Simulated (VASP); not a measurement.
Li₂Se (antifluorite), at 0.96 of the tabulated volume:

```xyz
3
Lattice="0.0000 2.9595 2.9595 2.9595 0.0000 2.9595 2.9595 2.9595 0.0000" Properties=species:S:1:pos:R:3 pbc="T T T"
Li     1.4797     1.4797     1.4797
Li     4.4392     4.4392     4.4392
Se     0.0000     0.0000     0.0000
```

The lowest empty band near X, direction along the valley's axis, from mBJ (TB09) with spin-orbit coupling in VASP (PAW); its two spin partners are averaged. The gap over the points computed is 4.02 eV, and the next band on that side lies 2.93 eV away at the edge.

Run with 520 eV cut-off, 7×7×7 Γ-centred mesh, Gaussian smearing of 0.050 eV, potentials Li_sv Se.

```
distance from the edge in k (1/Å)  distance in energy (meV)
---------------------------------  ------------------------
0.025                                                   3.8
0.035                                                   7.4
0.050                                                  15.1
0.070                                                  29.6
```

Question: Fit E(1 + αE) = ħ²k²/2m* (ħ²/2m0 = 3.810 eV Å²) and predict the row at 0.095 1/Å.

Answer: The rows don't resolve α, so a parabola serves: the electron mass is m* = 0.631 m0, and so 54.5 meV. The run gave 54.4 meV, -0.1 meV from the fit.

Left out are points under 3 meV from the edge, since the levels carry 0.1 meV, and points farther than half the way to the next band.

The compound is Li2Se in the antifluorite structure. The cell was not relaxed at this level.
